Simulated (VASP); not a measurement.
# In3GaAs4 (an interface model) in VASP: single point with PBE

Aim: the single point of In3GaAs4 (an interface model) with PBE.

All numbers are computed with VASP 6.6.1; they aren't measurements. Logs are shortened: lines on timing, memory, paths and dates and some standing lists are left out, and cuts for length are marked.

### Step 1. The cell of the first run

The cell holds layers of an interface, 8 atoms: a = 4.304 Å, b = 4.304 Å, c = 11.801 Å, α = 90.00°, β = 90.00°, γ = 90.00°.

### Step 2. Single point, PBE, collinear spin

The input, INCAR:

```
PREC     = Accurate       # precision mode
ENCUT    = 400            # plane-wave cutoff, eV
EDIFF    = 1E-6           # SCF threshold, eV
ISMEAR   = -1             # smearing method
SIGMA    = 0.05           # smearing width, eV
LREAL    = False          # projectors in reciprocal space
LASPH    = True           # aspherical terms in the spheres
NELM     = 200            # most SCF steps
ALGO     = Normal         # electronic algorithm
ISIF     = 2              # what is computed and relaxed
LWAVE    = False          # write WAVECAR
LCHARG   = False          # write CHGCAR
ISPIN    = 2              # spin polarisation
MAGMOM   = 0.25 0.25 0.25 0.25 0.25 0.25 0.25 0.25 # initial moments
LORBIT   = 11             # projections on sites
GGA      = PE             # functional
NBANDS   = 50             # bands
GGA_COMPAT= False
```

The input, KPOINTS:

```
regular mesh
0
Gamma
  4 4 1
```

The input, POSCAR:

```
In3GaAs4
1.0
    3.0436690000      3.0436690000      0.0000000000
   -3.0436690000      3.0436690000      0.0000000000
    0.0000000000      0.0000000000     11.8007550000
Ga In As
1 3 4
Direct
    0.9897860000      0.9985070000      0.9977450000
    0.0076820000      0.0047140000      0.4795550000
    0.4958850000      0.5146180000      0.2272210000
    0.5059850000      0.5064100000      0.7426990000
    0.4977400000      0.9792310000      0.1193090000
    0.4903250000      0.9933560000      0.6155880000
    0.9948480000      0.4994950000      0.3603960000
    0.9952680000      0.4782180000      0.8686380000
```

Potentials or basis: VASP PAW PBE potentials, release 64 (Ga_d, In_d, As).

Run with:

```
$ cat potpaw_PBE.64/Ga_d/POTCAR potpaw_PBE.64/In_d/POTCAR potpaw_PBE.64/As/POTCAR > POTCAR
$ mpirun -np 1 vasp_std > vasp.out
```

OUTCAR:

```text
PREC = Accurate
   ENCUT = 400
   EDIFF = 1E-6
   ISMEAR = -1
   LREAL = False
   LASPH = True
   NELM = 200
   ISIF = 2
   ISPIN = 2
   LORBIT = 11
   GGA = PE

 ion  position               nearest neighbor table
   1  0.990  0.999  0.998-   5 2.56   8 2.57   5 2.62   8 2.71
   2  0.008  0.005  0.480-   7 2.55   7 2.59   6 2.63   6 2.75
   3  0.496  0.515  0.227-   5 2.37   5 2.63   7 2.66   7 2.67
   4  0.506  0.506  0.743-   6 2.58   8 2.58   8 2.66   6 2.67
   5  0.498  0.979  0.119-   3 2.37   1 2.56   1 2.62   3 2.63
   6  0.490  0.993  0.616-   4 2.58   2 2.63   4 2.67   2 2.75
   7  0.995  0.499  0.360-   2 2.55   2 2.59   3 2.66   3 2.67
   8  0.995  0.478  0.869-   1 2.57   4 2.58   4 2.66   1 2.71

  LATTYP: Found a simple tetragonal cell.
 ALAT       =     4.3043979792
 C/A-ratio  =     2.7415576016

  Lattice vectors:

 A1 = (   3.0436690000,   3.0436690000,   0.0000000000)
 A2 = (  -3.0436690000,   3.0436690000,   0.0000000000)
 A3 = (   0.0000000000,   0.0000000000,  11.8007550000)

Analysis of symmetry for initial positions (statically):
=====================================================================
 Subroutine PRICEL returns:
 Original cell was already a primitive cell.

 Routine SETGRP: Setting up the symmetry group for a
 simple tetragonal supercell.

 Subroutine GETGRP returns: Found  1 space group operations
 (whereof  1 operations were pure point group operations)
 out of a pool of 16 trial point group operations.

The static configuration has the point symmetry C_1 .

Analysis of symmetry for dynamics (positions and initial velocities):
=====================================================================
 Subroutine PRICEL returns:
 Original cell was already a primitive cell.

 Routine SETGRP: Setting up the symmetry group for a
 simple tetragonal supercell.

 Subroutine GETGRP returns: Found  1 space group operations
 (whereof  1 operations were pure point group operations)
 out of a pool of 16 trial point group operations.

The dynamic configuration has the point symmetry C_1 .

Analysis of structural, dynamic, and magnetic symmetry:
=====================================================================
 Subroutine PRICEL returns:
 Original cell was already a primitive cell.

 Routine SETGRP: Setting up the symmetry group for a
 simple tetragonal supercell.
[... 140 lines left out ...]

 number of electron      71.9999997 magnetization      -0.0003345

 Free energy of the ion-electron system (eV)
  ---------------------------------------------------
  ext. energy  EPLUGINS =         0.00000000
  ---------------------------------------------------
  free energy    TOTEN  =       -30.47749675 eV

  energy without entropy =      -30.47005804  energy(sigma->0) =      -30.47377740

 E-fermi :   4.1884     XC(G=0):  -9.0447

 val. band max:        4.1330478554   @ k =   0.0000   0.0000   0.0000
 cond. band min:       4.2417666033   @ k =   0.0000   0.0000   0.0000
 fundamental gap:      0.1087187479
 Fermi energy:         4.1883818233

 spin component 1

 k-point     1 :       0.0000    0.0000    0.0000
  band No.  band energies     occupation
      1     -10.7829      1.00000
      2     -10.6764      1.00000
      3     -10.6725      1.00000
      4     -10.6622      1.00000
      5     -10.6445      1.00000
      6     -10.6217      1.00000
[... 499 lines left out ...]
     47      10.1942      0.00000
     48      10.4647      0.00000
 Fermi energy:         4.1883818233

 spin component 2

 k-point     1 :       0.0000    0.0000    0.0000
  band No.  band energies     occupation
      1     -10.7829      1.00000
      2     -10.6764      1.00000
      3     -10.6725      1.00000
      4     -10.6622      1.00000
      5     -10.6445      1.00000
      6     -10.6217      1.00000
[... 499 lines left out ...]
     47      10.1942      0.00000
     48      10.4646      0.00000
 [bands above 48 left out]

------------------------ aborting loop because EDIFF is reached ----------------------------------------

  FORCE on cell =-STRESS in cart. coord.  units (eV):
  Direction    XX          YY          ZZ          XY          YZ          ZX
  --------------------------------------------------------------------------------------
  -------------------------------------------------------------------------------------
  Total        4.0828741      4.0591389      3.6687123     -2.7146211     -1.6890112      2.9578308
  in kB       29.9186461     29.7447183     26.8837350    -19.8923076    -12.3768033     21.6745098
  external PRESSURE =      28.8490331 kB  Pullay stress =       0.0000000 kB

 VOLUME and BASIS-vectors are now :
 -----------------------------------------------------------------------------
  energy-cutoff  :      400.00
  volume of cell :      218.64
      direct lattice vectors                 reciprocal lattice vectors
     3.043669000  3.043669000  0.000000000     0.164275419  0.164275419  0.000000000
    -3.043669000  3.043669000  0.000000000    -0.164275419  0.164275419  0.000000000
     0.000000000  0.000000000 11.800755000     0.000000000  0.000000000  0.084740341

 POSITION                                       TOTAL-FORCE (eV/Angst)
 -----------------------------------------------------------------------------------
     -0.02654      6.05171     11.77414         0.391902     -0.170810     -0.514049
      0.00903      0.03773      5.65911        -0.107426     -0.439582      0.849267
     -0.05702      3.07564      2.68138         1.432782     -1.475050      1.792236
     -0.00129      3.08140      8.76441         0.066546     -0.565961     -0.099154
     -1.46550      4.49541      1.40794        -1.667902      1.429621     -2.266307
     -1.53106      4.51583      7.26440         0.014779      0.602503     -0.372944
      1.50769      4.54829      4.25294        -0.095614      0.133334     -0.617784
      1.57373      4.48480     10.25058        -0.035066      0.485946      1.228735
 -----------------------------------------------------------------------------------
    total drift:                               -0.000502     -0.001176     -0.001128

  FREE ENERGIE OF THE ION-ELECTRON SYSTEM (eV)
  ---------------------------------------------------
  free  energy   TOTEN  =       -30.4774967513 eV

  energy  without entropy=      -30.4700580392  energy(sigma->0) =      -30.47377740

 total charge

# of ion       s       p       d       tot
------------------------------------------
    1        0.899   0.630   9.967  11.496
    2        0.851   0.728   9.887  11.466
    3        0.861   0.791   9.897  11.548
    4        0.852   0.732   9.887  11.470
    5        1.224   1.583   0.027   2.834
    6        1.225   1.552   0.020   2.796
    7        1.223   1.577   0.022   2.821
    8        1.228   1.519   0.020   2.767
--------------------------------------------------
tot          8.361   9.111  39.727  57.200

 magnetization (x)

# of ion       s       p       d       tot
------------------------------------------
    1        0.000   0.000  -0.000   0.000
    2        0.000  -0.000   0.000   0.000
    3        0.000  -0.000   0.000   0.000
    4        0.000  -0.000   0.000   0.000
    5        0.000   0.000  -0.000   0.000
    6        0.000  -0.000  -0.000  -0.000
    7        0.000  -0.000   0.000   0.000
    8        0.000  -0.000   0.000   0.000
--------------------------------------------------
tot          0.000  -0.000   0.000   0.000
```

stdout:

```text
POSCAR found type information on POSCAR GaInAs
 POSCAR found :  3 types and       8 ions
 scaLAPACK will be used
 LDA part: xc-table for (Slater+PW92), standard interpolation
 POSCAR, INCAR and KPOINTS ok, starting setup
 FFT: planning ... GRIDC
 FFT: planning ... GRID_SOFT
 FFT: planning ... GRID
 WAVECAR not read
 entering main loop
```

Run time: 80 s. Hardware: 1 thread of Intel Xeon 6975P-C (Granite Rapids), shared host; peak memory 0.34 GiB.

What came out:

- Free energy: -30.4775 eV
- Pressure: 2.9 GPa
- Largest force: 3.156 eV/Å
- Band gap on the k mesh: 0.11 eV
- Net moment: 0.00 μB per cell
- Valence electrons inside the program's atomic spheres: Ga 11.50; In 11.47, 11.55 (each value once); As 2.83, 2.80, 2.82, 2.77

Forces on the atoms (eV/Å):
```
Ga   0.392 -0.171 -0.514
In  -0.107 -0.440  0.849
In   1.433 -1.475  1.792
In   0.067 -0.566 -0.099
As  -1.668  1.430 -2.266
As   0.015  0.603 -0.373
As  -0.096  0.133 -0.618
As  -0.035  0.486  1.229
```

Caveat: the k points lie up to 0.53 Å⁻¹ apart; spin-orbit coupling is left out, which moves the levels of the heavy elements.
